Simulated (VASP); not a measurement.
These are r2SCAN meta-GGA, VASP's PBE PAW potentials (set 64) (plane waves; VASP) values and carry that method's errors. For the first row: Numerical set-up: 400 eV cut-off, 7×7×7 Γ-centred mesh, tetrahedra with Blöchl corrections, potentials Sn_d Te.

```
system                    energy (eV/atom)
------------------------  ----------------
SnTe (space group F-43m)          -25.0331
Sn (beta)                         -24.6218
Te (trig)                         -25.4140
```

The references are the elements' solids at the same level; no temperature or zero-point terms are added.   Spin-orbit coupling is left out, though the elements are heavy. The SnTe cell is a hypothetical zincblende form; real SnTe has the rocksalt structure at room temperature.

**Question.** What is the formation energy per atom of SnTe in this zincblende form?

**Answer.** The references average (1×(-24.6218) + 1×(-25.4140))/2 = -25.0179 eV, so the formation energy is -25.0331 − (-25.0179) = -0.015 eV/atom.
